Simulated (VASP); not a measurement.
Output of a VASP run:

File OSZICAR:
```
       N       E                     dE             d eps       ncg     rms          rms(c)
DAV:   1     0.222251121827E+03    0.22225E+03   -0.13818E+04 12592   0.174E+03
DAV:   2    -0.143737818766E+02   -0.23662E+03   -0.23492E+03 13128   0.487E+02
DAV:   3    -0.222254135440E+02   -0.78516E+01   -0.78012E+01 16680   0.101E+02
DAV:   4    -0.223302403098E+02   -0.10483E+00   -0.10474E+00 14608   0.119E+01
DAV:   5    -0.223329962415E+02   -0.27559E-02   -0.27543E-02 17768   0.149E+00    0.180E+01
DAV:   6    -0.190537071220E+02    0.32793E+01   -0.20091E+01 13576   0.534E+01    0.411E+00
DAV:   7    -0.190510804564E+02    0.26267E-02   -0.25494E-01 13592   0.721E+00    0.238E+00
DAV:   8    -0.190479387149E+02    0.31417E-02   -0.38975E-02 16208   0.161E+00    0.127E+00
DAV:   9    -0.190496645176E+02   -0.17258E-02   -0.12936E-01 15728   0.246E+00    0.529E-01
DAV:  10    -0.190514184791E+02   -0.17540E-02   -0.49162E-03 16544   0.573E-01    0.438E-01
DAV:  11    -0.190577743815E+02   -0.63559E-02   -0.24019E-01 16800   0.295E+00    0.309E-01
DAV:  12    -0.190579781927E+02   -0.20381E-03   -0.31315E-03 12656   0.563E-01    0.119E-01
DAV:  13    -0.190579317459E+02    0.46447E-04   -0.98226E-04 15488   0.288E-01    0.733E-02
DAV:  14    -0.190579788770E+02   -0.47131E-04   -0.61946E-04 16360   0.155E-01    0.362E-02
DAV:  15    -0.190579910204E+02   -0.12143E-04   -0.64344E-04 16328   0.148E-01    0.549E-03
DAV:  16    -0.190579916949E+02   -0.67444E-06   -0.89880E-06 13208   0.369E-02    0.501E-03
DAV:  17    -0.190579915896E+02    0.10528E-06   -0.24008E-07 15288   0.426E-03    0.362E-03
DAV:  18    -0.190579911178E+02    0.47181E-06   -0.11244E-06 14280   0.661E-03    0.260E-03
DAV:  19    -0.190579909765E+02    0.14135E-06   -0.88693E-07 12856   0.698E-03    0.126E-03
DAV:  20    -0.190579909404E+02    0.36081E-07   -0.53412E-08  6408   0.250E-03
   1 F= -.19057991E+02 E0= -.19058002E+02  d E =0.317348E-04  mag=    -0.0000
```

File OUTCAR:
```
------------------------ aborting loop because EDIFF is reached ----------------------------------------
  FORCE on cell =-STRESS in cart. coord.  units (eV):
  Direction    XX          YY          ZZ          XY          YZ          ZX
  --------------------------------------------------------------------------------------
  Total       -0.5176804      0.0260740     -0.5176804      0.0000000      0.0000000      0.0000000
  in kB      -34.8541445      1.7554972    -34.8541445      0.0000000      0.0000000      0.0000000
  external PRESSURE =     -22.6509306 kB  Pullay stress =       0.0000000 kB
  volume of cell :       23.80
      direct lattice vectors                 reciprocal lattice vectors
     2.885889826  0.000000000  0.000000000     0.346513575  0.000000000  0.000000000
     0.000000000  2.857316659  0.000000000     0.000000000  0.349978711  0.000000000
     0.000000000  0.000000000  2.885889826     0.000000000  0.000000000  0.346513575
 POSITION                                       TOTAL-FORCE (eV/Angst)
 -----------------------------------------------------------------------------------
      0.00000      0.00000      0.00000         0.000000     -0.000000     -0.000000
      1.44294      1.42866      1.44294        -0.000000      0.000000      0.000000
 -----------------------------------------------------------------------------------
    total drift:                                0.000000      0.000000     -0.000000
  FREE ENERGIE OF THE ION-ELECTRON SYSTEM (eV)
  ---------------------------------------------------
  free  energy   TOTEN  =       -19.0579909404 eV

  energy  without entropy=      -19.0580226752  energy(sigma->0) =      -19.05800152

 total charge

# of ion       s       p       d       tot
------------------------------------------
    1        0.429   6.386   4.183  10.999
    2        0.429   6.386   4.183  10.999
--------------------------------------------------
tot          0.859  12.772   8.366  21.997

 magnetization (x)

# of ion       s       p       d       tot
------------------------------------------
    1        0.015   0.009   1.166   1.190
    2       -0.015  -0.009  -1.166  -1.190
--------------------------------------------------
tot          0.000   0.000   0.000   0.000
```
(Selected blocks of OUTCAR.)

**POSCAR**
```
Cr
1
    2.8858898261     0.0000000000     0.0000000000
    0.0000000000     2.8573166595     0.0000000000
    0.0000000000     0.0000000000     2.8858898261
Cr
2
Direct
  0.0000000000   0.0000000000   0.0000000000
  0.5000000000   0.5000000000   0.5000000000
```

Write an INCAR and KPOINTS that could have produced this output.

Several could match; the one computed here: the input of the run itself, PBE GGA, plane waves, VASP's PBE PAW potentials (set 64).

**INCAR**
```
SYSTEM=Cr
PREC=Accurate; ENCUT=480; LREAL=.False.
LASPH=.True.
EDIFF=1E-7; NELM=100; ALGO=Normal
LMAXMIX=4
ISMEAR=1; SIGMA=0.1
GGA=PE
MAGMOM=1.0 -1.0
ISPIN=2
ISIF=2
LWAVE=.False.; LCHARG=.False.; LORBIT=10
```

### KPOINTS
```
K-points
0
Gamma
 12 12 12
```

POTCAR, in this order: Cr_pv (PBE.64 set). Program: vasp_std.

The compound is Cr in the bcc, AFM order structure. This cell was strained or had an atom moved on purpose.
